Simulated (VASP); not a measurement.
# 3 units of 2H-MoS2 on Mg(0001): relaxation and electronic structure

How does 3 units of 2H-MoS2 on Mg(0001) behave as a surface?

Calculated with VASP 6.6.1; PBE with D3(BJ), no spin polarisation; plane waves and PAW (Mg, S, Mo).

Most raw output is cut from this account.

### Step 1. The structure

The cell holds 13 atoms: 4 Mg, 6 S and 3 Mo. Its edges and angles: a = 3.180 Å, b = 3.180 Å, c = 44.766 Å, α = 90.0°, β = 90.0°, γ = 120.0°. Vacuum lies along c.

### Step 2. Relaxing the slab

All atoms relax at the fixed cell.

INCAR

```
SYSTEM = Mg4Mo3S6
PREC = Normal
ENCUT = 300
EDIFF = 1E-05
NELM = 120
ISMEAR = -1
SIGMA = 0.1
LREAL = Auto
ALGO = Fast
GGA = PE
IVDW = 12
NBANDS = 44
LASPH = .TRUE.
LORBIT = 11
LWAVE = .FALSE.
LCHARG = .FALSE.
KPAR = 4
IBRION = 2
NSW = 40
ISIF = 2
EDIFFG = -0.03
POTIM = 0.4
MAXMIX = 40
IDIPOL = 3
LDIPOL = .TRUE.
DIPOL = 0.5 0.5 0.52
```

POSCAR

```
Mg4Mo3S6
1.0
    3.1800000000      0.0000000000      0.0000000000
   -1.5900000000      2.7539607840      0.0000000000
    0.0000000000      0.0000000000     44.7663132951
Mg S Mo
4 6 3
Direct
    0.3333333300      0.6666666700      0.2010440293
    0.0000000000      0.0000000000      0.2597080819
    0.3333333300      0.6666666700      0.3183721346
    0.0000000000      0.0000000000      0.3770361872
    0.0000000000      0.0000000000      0.4462846862
    0.0000000000      0.0000000000      0.5191653301
    0.6666666700      0.3333333300      0.5861800065
    0.6666666700      0.3333333300      0.6590606504
    0.0000000000      0.0000000000      0.7260753268
    0.0000000000      0.0000000000      0.7989559707
    0.6666666700      0.3333333300      0.4827250081
    0.0000000000      0.0000000000      0.6226203285
    0.6666666700      0.3333333300      0.7625156488
```

KPOINTS

```
Automatic mesh
0
Gamma
12 12 1
0 0 0
```

PAW data sets: Mg, S and Mo (PBE family, release 64).

On the command line:

```console
mpirun -np 4 vasp_std
```

Wall time 5.2 min (4 MPI ranks of Intel Xeon 6975P-C (Granite Rapids), shared host); peak memory 1.1 GiB.

Relaxation path (22 of 40):

```tsv
step	energy less that of the first step (eV)	largest force (eV/Å)
1	0.0000	1.2571
3	-0.2505	0.3668
5	-0.2543	0.2039
7	-0.2581	0.1923
8	-0.2678	0.1925
10	-0.2795	0.2899
12	-0.2874	0.2508
14	-0.2869	0.3309
16	-0.2987	0.2607
18	-0.3036	0.2229
20	-0.3093	0.3354
21	-0.3103	0.2238
23	-0.3193	0.1488
25	-0.3220	0.1869
27	-0.3245	0.1785
29	-0.3323	0.1543
31	-0.3351	0.3168
33	-0.3420	0.2241
34	-0.3455	0.1985
36	-0.3478	0.1863
38	-0.3498	0.1873
40	-0.3598	0.1529
```

The atoms that moved most (Å):

```tsv
atom	dx	dy	dz	length
Mg2	0.000	0.000	0.325	0.325
Mg3	0.000	0.000	0.323	0.323
Mg4	0.000	0.000	0.305	0.305
S6	0.000	0.000	-0.278	0.278
Mg1	0.000	0.000	0.238	0.238
Mo11	0.000	0.000	-0.214	0.214
S10	0.000	0.000	-0.196	0.196
S5	0.000	0.000	-0.169	0.169
```

The relaxed structure:

```
Mg S Mo
1.0
     3.18000    0.00000    0.00000
    -1.59000    2.75396    0.00000
     0.00000    0.00000   44.76631
Mg S Mo
4 6 3
Direct
  0.33333 0.66667 0.20635
  0.00000 0.00000 0.26697
  0.33333 0.66667 0.32559
  0.00000 0.00000 0.38384
  0.00000 0.00000 0.44250
  0.00000 0.00000 0.51296
  0.66667 0.33333 0.58655
  0.66667 0.33333 0.65652
  0.00000 0.00000 0.72471
  0.00000 0.00000 0.79458
  0.66667 0.33333 0.47794
  0.00000 0.00000 0.62150
  0.66667 0.33333 0.75972
```

The run used up its steps with a largest force of 0.15 eV/Å at its last finished step, so it is continued.

### Step 3. Going on with the relaxation

The relaxation goes on from where it stopped.

Edit INCAR of step 2 so:

```diff
@@ -21,3 +21,3 @@
 EDIFFG = -0.03
-POTIM = 0.4
+POTIM = 0.25
 MAXMIX = 40
```

POSCAR

```
Mg4Mo3S6
1.0
    3.1800000000      0.0000000000      0.0000000000
   -1.5900000000      2.7539607840      0.0000000000
    0.0000000000      0.0000000000     44.7663132951
Mg S Mo
4 6 3
Direct
    0.3333333300      0.6666666700      0.2063528622
    0.0000000000      0.0000000000      0.2669700656
    0.3333333300      0.6666666700      0.3255929115
    0.0000000000      0.0000000000      0.3838432614
    0.0000000000      0.0000000000      0.4425029789
    0.0000000000      0.0000000000      0.5129592905
    0.6666666700      0.3333333300      0.5865488870
    0.6666666700      0.3333333300      0.6565237175
    0.0000000000      0.0000000000      0.7247085309
    0.0000000000      0.0000000000      0.7945790638
    0.6666666700      0.3333333300      0.4779407620
    0.0000000000      0.0000000000      0.6214976818
    0.6666666700      0.3333333300      0.7597233760
```

KPOINTS is that of step 2.

On the command line:

```console
mpirun -np 4 vasp_std
```

Run time: 5.4 min. Hardware: 4 MPI ranks; peak memory 1.1 GiB.

Relaxation path (22 of 40):

```tsv
step	energy less that of the first step (eV)	largest force (eV/Å)
1	0.0000	0.1485
3	-0.0021	0.1324
5	-0.0040	0.1154
7	-0.0096	0.0900
8	-0.0101	0.2175
10	-0.0122	0.1245
12	-0.0139	0.1077
14	-0.0145	0.1159
16	-0.0166	0.0873
18	-0.0190	0.1142
20	-0.0197	0.1317
21	-0.0203	0.1285
23	-0.0235	0.2333
25	-0.0258	0.2028
27	-0.0319	0.1891
29	-0.0325	0.3164
31	-0.0344	0.2931
33	-0.0374	0.2183
34	-0.0376	0.2030
36	-0.0399	0.1595
38	-0.0428	0.0772
40	-0.0433	0.0964
```

The atoms that moved most (Å):

```tsv
atom	dx	dy	dz	length
Mg1	0.000	0.000	0.398	0.398
Mg2	0.000	0.000	0.272	0.272
S10	0.000	0.000	-0.189	0.189
Mo13	0.000	0.000	-0.184	0.184
S9	0.000	0.000	-0.176	0.176
Mg3	0.000	0.000	0.157	0.157
S8	0.000	0.000	-0.156	0.156
Mo12	0.000	0.000	-0.144	0.144
```

The relaxed structure:

```xyz
13
Lattice="3.1800 0.0000 0.0000 -1.5900 2.7540 0.0000 0.0000 0.0000 44.7663" Properties=species:S:1:pos:R:3
Mg    0.0000    1.8360    9.6355
Mg    0.0000    0.0000   12.2230
Mg    0.0000    1.8360   14.7321
Mg    0.0000    0.0000   17.2469
S     0.0000    0.0000   19.8478
S     0.0000    0.0000   22.9881
S     1.5900    0.9180   26.1197
S     1.5900    0.9180   29.2345
S     0.0000    0.0000   32.2666
S     0.0000    0.0000   35.3809
Mo    1.5900    0.9180   21.4296
Mo    0.0000    0.0000   27.6781
Mo    1.5900    0.9180   33.8258
```

The run used up its steps with a largest force of 0.10 eV/Å at its last finished step, short of the threshold.

### Step 4. Potential and states of the slab

A static run writes the electrostatic potential without exchange and correlation (LVHAR), which is flat in the vacuum and gives the level to count from. The dipole correction cancels the field that unlike faces would set up across the vacuum.

INCAR

```
SYSTEM = Mg4Mo3S6
PREC = Normal
ENCUT = 300
EDIFF = 1E-06
NELM = 120
ISMEAR = -1
SIGMA = 0.1
LREAL = Auto
ALGO = Fast
GGA = PE
IVDW = 12
NBANDS = 61
LASPH = .TRUE.
LORBIT = 11
LWAVE = .FALSE.
LCHARG = .TRUE.
IDIPOL = 3
LDIPOL = .TRUE.
DIPOL = 0.5 0.5 0.52
LVHAR = .TRUE.
LVACPOTAV = .TRUE.
LELF = .TRUE.
NEDOS = 1500
```

POSCAR

```
Mg4Mo3S6
1.0
    3.1800000000      0.0000000000      0.0000000000
   -1.5900000000      2.7539607840      0.0000000000
    0.0000000000      0.0000000000     44.7663132951
Mg S Mo
4 6 3
Direct
    0.3333333300      0.6666666700      0.2152409122
    0.0000000000      0.0000000000      0.2730406384
    0.3333333300      0.6666666700      0.3290899393
    0.0000000000      0.0000000000      0.3852658057
    0.0000000000      0.0000000000      0.4433648391
    0.0000000000      0.0000000000      0.5135140939
    0.6666666700      0.3333333300      0.5834677197
    0.6666666700      0.3333333300      0.6530460244
    0.0000000000      0.0000000000      0.7207792425
    0.0000000000      0.0000000000      0.7903474009
    0.6666666700      0.3333333300      0.4786992671
    0.0000000000      0.0000000000      0.6182800892
    0.6666666700      0.3333333300      0.7556074168
```

KPOINTS is that of step 3.

On the command line:

```console
mpirun -np 4 vasp_std
```

Elapsed: 1.7 min, on 4 MPI ranks; peak memory 0.7 GiB; 6.8 min of CPU time.

This run has no spin polarisation, so a moment on Mo, if there is one, isn't seen. The data set Mo keeps the semicore shell frozen, which is cheaper and a little less accurate.

This step gave:

| Item | Value |
| --- | --- |
| electronic cycles | 85 |
| electrons | 62 |
| free energy (TOTEN) | -75.5804 eV |
| energy at zero smearing | -75.5272 eV |
| Fermi energy | 1.767 eV |
| labelled metallic, from the levels on this mesh | yes |
| DOS at the Fermi level | 3.365 states/eV/cell |
| dipole moment | 0, 0, 0.0496 e·Å |
| vacuum levels | 6.491, 5.467 eV |
| work functions of the upper and lower face | 4.724, 3.700 eV |

The density of states has structure finer than the step of the table below, so its rows give means over 1 eV, whole bins alone (the curve runs from -12.0 to 7.90 eV). Peaks (eV: height): total -5.0: 9.78, -3.0: 10.8, 1.0: 14.4, 7.2: 10.6; Mg s -4.0: 0.198, -3.0: 0.181, -1.7: 0.188, 2.4: 0.178; Mg p 3.1: 0.241, 5.3: 0.281, 5.9: 0.280, 7.2: 0.332; S s -5.0: 0.301, -3.0: 0.114, 1.4: 0.157, 7.3: 0.245; S p -6.5: 2.65, -4.4: 3.16, -3.0: 3.80, 1.4: 2.30.

Means over bins of 0.075 eV. Table of density of states by energy, zero at the Fermi level; means over each step; 7 of 8 lines; values in states/eV/cell:

```tsv
energy (eV)	total	Mg s	Mg p	S s	S p	Mo s	Mo p
-9	0	0	0	0	0	0	0
-8	0.137	0.00194	2.0e-4	0.00210	0.0383	0.0147	0.00179
-7	4.59	0.0270	0.00385	0.0420	1.40	0.275	0.111
-6	7.20	0.0961	0.0131	0.111	2.21	0.228	0.214
-5	8.52	0.119	0.0253	0.213	2.59	0.275	0.251
-4	8.76	0.145	0.0471	0.0696	2.71	0.0490	0.256
-3	9.02	0.143	0.0757	0.0883	3.14	0.0368	0.364
-2	7.99	0.146	0.108	0.0559	1.64	0.0374	0.228
-1	2.72	0.121	0.143	0.0191	0.208	0.0130	0.0145
0	2.97	0.0976	0.168	0.0262	0.159	0.0119	0.0111
1	12.2	0.148	0.153	0.112	1.68	0.0743	0.0970
2	9.57	0.133	0.184	0.124	1.59	0.0254	0.0783
3	6.80	0.126	0.197	0.120	1.14	0.0114	0.0229
4	3.57	0.145	0.213	0.0304	0.173	0.0280	0.0135
5	4.84	0.146	0.226	0.0443	0.106	0.227	0.0803
6	7.02	0.157	0.248	0.108	0.213	0.386	0.207
7	9.39	0.149	0.276	0.205	0.359	0.443	0.315
```

The planar average of the electrostatic potential oscillates, so the rows of the table below give means over windows of 1 Å about each position, cut where the curve ends. Its maxima inside the range that stand out by 2 % of the span (Å: eV): 11.0: 0.848, 13.5: 0.616, 16.0: 0.637, 18.7: 1.56, 20.6: -6.28, 22.1: -6.28, 24.6: 3.89, 26.9: -6.11, 28.4: -6.15, 30.8: 3.86, 33.1: -6.09, 34.6: -6.21. Its minima: 9.7: -6.48, 12.2: -6.40, 14.7: -6.36, 17.3: -6.56, 19.8: -15.6, 21.5: -9.62, 23.0: -15.5, 26.1: -15.3, 27.6: -9.42, 29.3: -15.2, 32.3: -15.3, 33.8: -9.41, 35.3: -15.2.

Zero at the Fermi level. The planar average of the electrostatic potential by height; means over each step:

```tsv
height (Å)	planar average of the electrostatic potential (eV)
0	4.71
1	4.03
2	3.71
3	3.71
4	3.71
5	3.71
6	3.69
7	3.57
8	2.56
9	-2.81
10	-4.50
11	0.0894
12	-5.07
13	-1.84
14	-2.10
15	-4.92
16	-0.126
17	-5.07
18	-2.04
19	-1.76
20	-12.8
21	-8.04
22	-7.87
23	-12.6
24	1.24
25	2.24
26	-11.8
27	-7.88
28	-8.11
29	-12.1
30	-1.81
31	3.02
32	-10.1
33	-8.42
34	-8.43
35	-11.0
36	-4.20
37	4.26
38	4.71
39	4.73
40	4.73
41	4.73
42	4.73
43	4.72
44	4.72
```

Density of states in the PAW spheres, an atom over height of the layer and energy from the Fermi level.

Values in states/eV, 22 rows by 13 columns, each cell a mean:
```
0.07 0.06 0.05 0.06 0.15 1.31 0.11 0.05 0.44 0.05 0.04 0.31 0.03
0.09 0.09 0.09 0.09 0.12 0.49 0.04 0.01 0.04 0.00 0.00 0.01 0.00
0.05 0.07 0.08 0.05 0.03 0.15 0.01 0.00 0.01 0.00 0.00 0.01 0.00
0.09 0.07 0.07 0.08 0.02 0.10 0.02 0.01 0.08 0.02 0.02 0.06 0.00
0.07 0.07 0.07 0.07 0.03 0.14 0.04 0.06 0.31 0.05 0.07 0.37 0.04
0.07 0.08 0.08 0.06 0.07 0.46 0.09 0.16 0.96 0.17 0.17 1.08 0.18
0.08 0.07 0.07 0.07 0.13 1.11 0.25 0.30 1.42 0.32 0.32 1.41 0.35
0.06 0.05 0.05 0.05 0.16 1.22 0.32 0.43 0.72 0.42 0.46 0.64 0.46
0.06 0.06 0.06 0.05 0.26 0.54 0.33 0.60 0.67 0.61 0.63 0.71 0.64
0.06 0.06 0.07 0.05 0.42 0.75 0.63 0.64 0.98 0.64 0.62 0.97 0.60
0.05 0.04 0.04 0.05 0.51 0.99 0.70 0.42 0.86 0.41 0.39 0.83 0.39
0.06 0.06 0.05 0.06 0.56 1.00 0.57 0.35 0.81 0.35 0.35 0.81 0.34
0.04 0.04 0.05 0.04 0.40 0.80 0.39 0.55 1.13 0.54 0.57 1.18 0.58
0.04 0.04 0.05 0.03 0.48 1.01 0.55 0.49 0.94 0.49 0.47 0.92 0.52
0.03 0.04 0.04 0.03 0.39 0.70 0.42 0.54 0.92 0.52 0.54 0.95 0.56
0.03 0.04 0.03 0.04 0.45 0.65 0.39 0.34 0.58 0.35 0.30 0.51 0.31
0.02 0.03 0.03 0.04 0.63 0.79 0.45 0.28 0.45 0.27 0.28 0.48 0.28
0.01 0.03 0.03 0.02 0.34 0.48 0.28 0.47 0.87 0.44 0.48 0.95 0.48
0.01 0.02 0.02 0.02 0.49 0.73 0.36 0.39 0.80 0.41 0.40 0.73 0.34
0.00 0.00 0.00 0.02 0.57 0.75 0.26 0.15 0.27 0.15 0.13 0.21 0.10
0.00 0.00 0.00 0.01 0.21 0.27 0.11 0.02 0.03 0.02 0.01 0.02 0.01
0.00 0.00 0.00 0.00 0.03 0.04 0.01 0.00 0.00 0.00 0.00 0.00 0.00
```
Columns: height of the layer (Å) from 9.6 to 35.4 (not evenly spaced); rows upwards: energy from the Fermi level (eV) from -7.9 to 0.5.

Force by atom:

```tsv
atom	x (eV/Å)	y (eV/Å)	z (eV/Å)	size
Mg1	0.0000	0.0000	0.0138	0.0138
Mg2	0.0000	0.0000	-0.0297	0.0297
Mg3	0.0000	0.0000	0.0239	0.0239
Mg4	0.0000	0.0000	0.0379	0.0379
S5	0.0000	0.0000	-0.0095	0.0095
S6	0.0000	0.0000	0.0261	0.0261
S7	0.0000	0.0000	-0.0431	0.0431
S8	0.0000	0.0000	0.0523	0.0523
S9	0.0000	0.0000	-0.0114	0.0114
S10	0.0000	0.0000	0.0618	0.0618
Mo11	0.0000	0.0000	0.0139	0.0139
Mo12	0.0000	0.0000	-0.0384	0.0384
Mo13	0.0000	0.0000	-0.0977	0.0977
```

Valence density in the ca plane at fractional y = 0.000, with atoms of Mg and S and Mo within 0.2 Å of it. It is the smooth field of the valence electrons, not physical close to the nuclei.

Ten even steps from '0' (0.0 e/Å³) to '9' (1.1 e/Å³), each cell a mean:
```
00000000000000000000001498597322696795100001
00000000000000000000001257984222478852000012
00000000000000000000000012332222233210000123
00000000000000000000000000111233211100000134
00000000000000000000000001222233222100000134
00000000000000000000000135653222356531000012
00000000000000000000001379996322599983100001
00000000000000000000001595087322691495100001
```
Columns run along c (16.0 Å, from fractional 0.24 to 0.59 of the cell), rows up along a (3.2 Å). Atoms in or near the plane, at fractional coordinates: Mg at (0.27, 0.00), Mg at (0.39, 0.00), S at (0.44, 0.00), S at (0.51, 0.00).

ELF in the ca plane at fractional y = 0.000, with atoms of Mg and S and Mo within 0.2 Å of it. It is the smooth field of the valence electrons, not physical close to the nuclei.

Ten even steps from '0' (0.00) to '9' (0.94), each cell a mean:
```
66420014667777654100137997577423776799710012
65542235566776655432224788887323688898400245
55555555555555555666422356663222356653102577
45566665554444456677631011221121112110004788
55566665555444556677531124442121234431003678
55554445566666555554323578886322578886301356
66521024667777654210136898787423787899610023
66410003667777654100147996367424763599820001
```
Columns run along c (16.0 Å, from fractional 0.24 to 0.59 of the cell), rows up along a (3.2 Å). Atoms in or near the plane, at fractional coordinates: Mg at (0.27, 0.00), Mg at (0.39, 0.00), S at (0.44, 0.00), S at (0.51, 0.00).

Electrostatic potential energy in the ca plane at fractional y = 0.000, with atoms of Mg and S and Mo within 0.2 Å of it. With pseudopotentials it is smooth inside the atoms' cores, unlike the true potential.

Values in eV, 5 rows by 16 columns, each cell a mean:
```
 -9   3   3   0 -18 -10 -14 -57  -4  -8 -59  -6   5   3 -14 -22
  0   1  -2   2  -3   0   2  -4  -5  -4  -3   4   5   0  -4  -6
  3   0  -4   2   2   3   4   2  -8  -6   3   5   4  -3   0   0
 -2   2   0   2  -7  -3  -1 -15  -4  -4 -16   2   5   1  -7 -11
-11   3   3  -1 -21 -12 -21 -68  -5 -12 -70 -10   6   3 -16 -24
```
Columns run along c (16.0 Å, from fractional 0.28 to 0.64 of the cell; values clipped at the 3rd and 97th percentile), rows up along a (3.2 Å). Atoms in or near the plane, at fractional coordinates: Mg at (0.39, 0.00), S at (0.44, 0.00), S at (0.51, 0.00), Mo at (0.62, 0.00).

Only the dipole across the slab is computed (IDIPOL = 3); zeros along the plane are no results.

The map of layer states is cut here 0.5 eV above the Fermi level, so it leaves out the states above that.

The vacuum level lies 4.72 eV above the Fermi level at the upper face; the two faces differ by 1.02 eV, the step that the slab's dipole of 0.050 e·Å makes.

VASP counts the dipole in electrons times Å, so a positive number points the physical dipole along −c.

The program found no field-free point at its default tolerance, but its printed level agrees with the flat part of the planar average.

On this mesh the fine structure of the density of states is sampling noise, and high empty states may be cut by the number of bands.

### Step 5. The slab in a field, field -0.1

A field across the slab, with the atoms held, gives the electronic response: the dipole changes linearly with the field, and the energy has a linear term from the slab's own dipole and a quadratic one from its polarisability.

INCAR

```
SYSTEM = Mg4Mo3S6
PREC = Normal
ENCUT = 300
EDIFF = 1E-06
NELM = 120
ISMEAR = -1
SIGMA = 0.1
LREAL = Auto
ALGO = Fast
GGA = PE
IVDW = 12
NBANDS = 44
LASPH = .TRUE.
LORBIT = 11
LWAVE = .FALSE.
LCHARG = .FALSE.
KPAR = 4
IDIPOL = 3
LDIPOL = .TRUE.
DIPOL = 0.5 0.5 0.52
EFIELD = -0.1
LVHAR = .TRUE.
```

POSCAR is that of step 4.

KPOINTS is that of step 4.

On the command line:

```console
mpirun -np 4 vasp_std
```

Wall time 52 s (4 MPI ranks); peak memory 1 GiB; 3.4 min of CPU time.

Numbers from this step:

```
electronic cycles       : 56
free energy (TOTEN)     : -75.5821 eV
energy at zero smearing : -75.5295 eV
Fermi energy            : 1.678 eV
dipole moment           : 0, 0, -0.08365 e·Å
```

(Continued in part 2 of 2.)

[Lines on the potential files, build, host, timing and source positions are cut from VASP's logs without a mark.]

[Logs are printed without paths, hosts, clocks, repeated set-up lines and the standing remarks that a program may print on its own settings, such as how far it seeks lower states.]

[Hosts, paths, dates, database ids (printed as entryN), source tags and the programs' standing remarks are cut or masked in the printed files.]

[In band tables of VASP the shares of atoms and orbitals are scaled to a sum of 1 inside the atoms' spheres.]

[Runs that stopped without an error message from VASP are left out.]
